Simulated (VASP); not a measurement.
OSZICAR of a VASP run on Ga35N36Si:

**OSZICAR**
```
...
RMM:   9    -0.425792955180E+03   -0.20027E-04   -0.35288E-04   732   0.321E-02    0.247E-02
RMM:  10    -0.425792946354E+03    0.88264E-05   -0.57793E-05   613   0.156E-02
   2 F= -.42579295E+03 E0= -.42579290E+03  d E =-.100271E+01  mag=     1.0000
       N       E                     dE             d eps       ncg     rms          rms(c)
DAV:   1    -0.425801170638E+03   -0.82155E-02   -0.24503E+00   864   0.372E+00    0.372E-01
RMM:   2    -0.425804635301E+03   -0.34647E-02   -0.50549E-02   738   0.452E-01    0.150E-01
RMM:   3    -0.425804698485E+03   -0.63183E-04   -0.73993E-03   765   0.165E-01    0.865E-02
RMM:   4    -0.425804633054E+03    0.65430E-04   -0.15735E-03   754   0.758E-02    0.371E-02
RMM:   5    -0.425804660520E+03   -0.27466E-04   -0.34771E-04   828   0.340E-02    0.219E-02
RMM:   6    -0.425804661003E+03   -0.48302E-06   -0.51921E-05   567   0.140E-02
   3 F= -.42580466E+03 E0= -.42580461E+03  d E =-.101443E+01  mag=     1.0000
       N       E                     dE             d eps       ncg     rms          rms(c)
DAV:   1    -0.425848680913E+03   -0.44020E-01   -0.16663E+02   736   0.304E+01    0.416E+00
RMM:   2    -0.426108655941E+03   -0.25998E+00   -0.37439E+00   738   0.369E+00    0.113E+00
RMM:   3    -0.426117079905E+03   -0.84240E-02   -0.51654E-01   747   0.135E+00    0.812E-01
RMM:   4    -0.426113766849E+03    0.33131E-02   -0.90908E-02   752   0.585E-01    0.419E-01
RMM:   5    -0.426114752172E+03   -0.98532E-03   -0.19005E-02   821   0.268E-01    0.226E-01
RMM:   6    -0.426114944729E+03   -0.19256E-03   -0.30019E-03   811   0.109E-01    0.106E-01
RMM:   7    -0.426114999981E+03   -0.55252E-04   -0.65773E-04   781   0.506E-02    0.378E-02
RMM:   8    -0.426115011145E+03   -0.11164E-04   -0.17304E-04   708   0.247E-02    0.211E-02
RMM:   9    -0.426115015778E+03   -0.46328E-05   -0.39190E-05   511   0.119E-02
   4 F= -.42611502E+03 E0= -.42611501E+03  d E =-.310355E+00  mag=     1.0000
       N       E                     dE             d eps       ncg     rms          rms(c)
DAV:   1    -0.426122427151E+03   -0.74160E-02   -0.38543E+00   800   0.469E+00    0.536E-01
RMM:   2    -0.426126995091E+03   -0.45679E-02   -0.76521E-02   737   0.520E-01    0.187E-01
RMM:   3    -0.426126893585E+03    0.10151E-03   -0.11228E-02   740   0.197E-01    0.119E-01
RMM:   4    -0.426126935011E+03   -0.41426E-04   -0.22373E-03   753   0.874E-02    0.641E-02
RMM:   5    -0.426126957219E+03   -0.22208E-04   -0.38970E-04   790   0.381E-02    0.373E-02
RMM:   6    -0.426126960965E+03   -0.37459E-05   -0.51435E-05   553   0.154E-02
   5 F= -.42612696E+03 E0= -.42612695E+03  d E =-.322300E+00  mag=     1.0000
       N       E                     dE             d eps       ncg     rms          rms(c)
DAV:   1    -0.426212643808E+03   -0.85687E-01   -0.16021E+01   736   0.100E+01    0.937E-01
RMM:   2    -0.426237063027E+03   -0.24419E-01   -0.39010E-01   737   0.136E+00    0.488E-01
RMM:   3    -0.426237756039E+03   -0.69301E-03   -0.60837E-02   808   0.489E-01    0.335E-01
RMM:   4    -0.426235895607E+03    0.18604E-02   -0.13983E-02   739   0.239E-01    0.113E-01
RMM:   5    -0.426235908232E+03   -0.12624E-04   -0.28636E-03   812   0.105E-01    0.702E-02
RMM:   6    -0.426235878688E+03    0.29544E-04   -0.11419E-03   780   0.545E-02    0.409E-02
RMM:   7    -0.426235887031E+03   -0.83427E-05   -0.17471E-04   767   0.241E-02    0.239E-02
RMM:   8    -0.426235882530E+03    0.45010E-05   -0.10361E-04   683   0.170E-02    0.127E-02
RMM:   9    -0.426235881514E+03    0.10155E-05   -0.12940E-05   452   0.776E-03
   6 F= -.42623588E+03 E0= -.42623588E+03  d E =-.108921E+00  mag=     1.0000
       N       E                     dE             d eps       ncg     rms          rms(c)
DAV:   1    -0.426236573579E+03   -0.69105E-03   -0.10110E-01   896   0.795E-01    0.728E-02
RMM:   2    -0.426236723705E+03   -0.15013E-03   -0.23649E-03   736   0.106E-01    0.390E-02
RMM:   3    -0.426236725450E+03   -0.17451E-05   -0.35235E-04   794   0.378E-02    0.254E-02
RMM:   4    -0.426236714698E+03    0.10751E-04   -0.86396E-05   680   0.187E-02    0.860E-03
RMM:   5    -0.426236714961E+03   -0.26290E-06   -0.15046E-05   457   0.806E-03
   7 F= -.42623671E+03 E0= -.42623671E+03  d E =-.109754E+00  mag=     1.0000
       N       E                     dE             d eps       ncg     rms          rms(c)
DAV:   1    -0.426249569586E+03   -0.12855E-01   -0.59719E+00   736   0.614E+00    0.489E-01
RMM:   2    -0.426258841019E+03   -0.92714E-02   -0.11572E-01   737   0.716E-01    0.211E-01
RMM:   3    -0.426259325631E+03   -0.48461E-03   -0.15852E-02   773   0.261E-01    0.147E-01
RMM:   4    -0.426258951842E+03    0.37379E-03   -0.29977E-03   740   0.117E-01    0.562E-02
RMM:   5    -0.426258999244E+03   -0.47402E-04   -0.68367E-04   831   0.524E-02    0.323E-02
RMM:   6    -0.426259002484E+03   -0.32397E-05   -0.11605E-04   717   0.215E-02    0.180E-02
RMM:   7    -0.426259003445E+03   -0.96129E-06   -0.22451E-05   474   0.995E-03
   8 F= -.42625900E+03 E0= -.42625900E+03  d E =-.222885E-01  mag=     1.0000
       N       E                     dE             d eps       ncg     rms          rms(c)
DAV:   1    -0.426259075909E+03   -0.73425E-04   -0.37125E-02   896   0.483E-01    0.391E-02
RMM:   2    -0.426259134629E+03   -0.58721E-04   -0.72197E-04   736   0.564E-02    0.166E-02
RMM:   3    -0.426259139185E+03   -0.45561E-05   -0.10741E-04   672   0.211E-02    0.118E-02
RMM:   4    -0.426259137144E+03    0.20412E-05   -0.18482E-05   459   0.930E-03
   9 F= -.42625914E+03 E0= -.42625914E+03  d E =-.224222E-01  mag=     1.0000
       N       E                     dE             d eps       ncg     rms          rms(c)
DAV:   1    -0.426263718123E+03   -0.45789E-02   -0.14299E+00   736   0.300E+00    0.240E-01
RMM:   2    -0.426265730192E+03   -0.20121E-02   -0.26644E-02   737   0.348E-01    0.103E-01
RMM:   3    -0.426265869103E+03   -0.13891E-03   -0.40544E-03   793   0.129E-01    0.722E-02
RMM:   4    -0.426265763119E+03    0.10598E-03   -0.71339E-04   739   0.574E-02    0.255E-02
RMM:   5    -0.426265770885E+03   -0.77656E-05   -0.16332E-04   798   0.259E-02    0.144E-02
RMM:   6    -0.426265770137E+03    0.74803E-06   -0.35912E-05   532   0.118E-02
  10 F= -.42626577E+03 E0= -.42626577E+03  d E =-.663299E-02  mag=     1.0000
       N       E                     dE             d eps       ncg     rms          rms(c)
DAV:   1    -0.426265877649E+03   -0.10676E-03   -0.90820E-02   824   0.757E-01    0.614E-02
RMM:   2    -0.426266009023E+03   -0.13137E-03   -0.16996E-03   737   0.881E-02    0.271E-02
RMM:   3    -0.426266017493E+03   -0.84698E-05   -0.25732E-04   779   0.328E-02    0.183E-02
RMM:   4    -0.426266011493E+03    0.60001E-05   -0.46948E-05   586   0.147E-02
  11 F= -.42626601E+03 E0= -.42626601E+03  d E =-.687435E-02  mag=     1.0000
       N       E                     dE             d eps       ncg     rms          rms(c)
DAV:   1    -0.426267621799E+03   -0.16043E-02   -0.60618E-01   736   0.192E+00    0.144E-01
RMM:   2    -0.426268331882E+03   -0.71008E-03   -0.10374E-02   737   0.221E-01    0.655E-02
RMM:   3    -0.426268409174E+03   -0.77292E-04   -0.18023E-03   813   0.839E-02    0.465E-02
RMM:   4    -0.426268368123E+03    0.41051E-04   -0.27826E-04   743   0.357E-02    0.167E-02
RMM:   5    -0.426268369835E+03   -0.17118E-05   -0.67822E-05   644   0.168E-02
  12 F= -.42626837E+03 E0= -.42626837E+03  d E =-.235834E-02  mag=     1.0000
       N       E                     dE             d eps       ncg     rms          rms(c)
DAV:   1    -0.426268369818E+03   -0.16948E-05   -0.11882E-03   872   0.855E-02    0.942E-03
RMM:   2    -0.426268372757E+03   -0.29390E-05   -0.34413E-05   507   0.131E-02    0.541E-03
RMM:   3    -0.426268373141E+03   -0.38457E-06   -0.54925E-06   433   0.519E-03    0.380E-03
RMM:   4    -0.426268373100E+03    0.40825E-07   -0.12910E-06   330   0.248E-03
  13 F= -.42626837E+03 E0= -.42626837E+03  d E =-.236161E-02  mag=     1.0000
       N       E                     dE             d eps       ncg     rms          rms(c)
DAV:   1    -0.426268967500E+03   -0.59436E-03   -0.29292E-01   736   0.135E+00    0.997E-02
RMM:   2    -0.426269389836E+03   -0.42234E-03   -0.53366E-03   737   0.156E-01    0.449E-02
RMM:   3    -0.426269436301E+03   -0.46465E-04   -0.87396E-04   802   0.583E-02    0.324E-02
RMM:   4    -0.426269415962E+03    0.20339E-04   -0.14081E-04   741   0.259E-02    0.103E-02
RMM:   5    -0.426269417231E+03   -0.12690E-05   -0.30647E-05   494   0.117E-02
  14 F= -.42626942E+03 E0= -.42626942E+03  d E =-.104413E-02  mag=     1.0000
       N       E                     dE             d eps       ncg     rms          rms(c)
DAV:   1    -0.426269418674E+03   -0.27119E-05   -0.25978E-03   896   0.128E-01    0.110E-02
RMM:   2    -0.426269423888E+03   -0.52140E-05   -0.59525E-05   603   0.168E-02    0.563E-03
RMM:   3    -0.426269424431E+03   -0.54319E-06   -0.89594E-06   414   0.639E-03    0.406E-03
RMM:   4    -0.426269424328E+03    0.10246E-06   -0.18846E-06   342   0.286E-03
  15 F= -.42626942E+03 E0= -.42626942E+03  d E =-.105123E-02  mag=     1.0000
       N       E                     dE             d eps       ncg     rms          rms(c)
DAV:   1    -0.426269780478E+03   -0.35605E-03   -0.17931E-01   736   0.108E+00    0.761E-02
RMM:   2    -0.426270030790E+03   -0.25031E-03   -0.31780E-03   737   0.123E-01    0.340E-02
RMM:   3    -0.426270062505E+03   -0.31716E-04   -0.53967E-04   809   0.464E-02    0.253E-02
RMM:   4    -0.426270049514E+03    0.12991E-04   -0.82633E-05   730   0.201E-02    0.820E-03
RMM:   5    -0.426270050005E+03   -0.49127E-06   -0.17256E-05   455   0.919E-03
  16 F= -.42627005E+03 E0= -.42627005E+03  d E =-.625677E-03  mag=     1.0000
```

Which electronic solver shows in the log?

Each ionic step shown in full opens with blocked Davidson (DAV) and goes on with RMM-DIIS (RMM). The INCAR had ALGO = Fast.

How was spin treated?

Collinear spin (ISPIN = 2): the summary line carries one mag value, 1.00 μB in the cell.

Can the final energy be trusted as converged?

Self-consistency was reached. It stopped with EDIFF = 1E-5, NELM = 100, NSW = 60 and EDIFFG = -0.03 after 16 ionic steps (PBE GGA, plane waves, VASP's PBE PAW potentials (set 64)).  The cell is charged, with a uniform compensating background. The supercell is sampled at Γ alone, which is coarse: total energies, pressure and levels can be off, energies of defects by several tenths of an eV.

The cell is a supercell with a defect, built from GaN (wurtzite): Si_Ga, charge -2. Si on Ga is a shallow donor, so the added electrons go into conduction-band states of the supercell, not into a deep level of the defect, and the energy is not that of a true bound charge state. The total moment is imposed (NUPDOWN), so this need not be the lowest spin state.
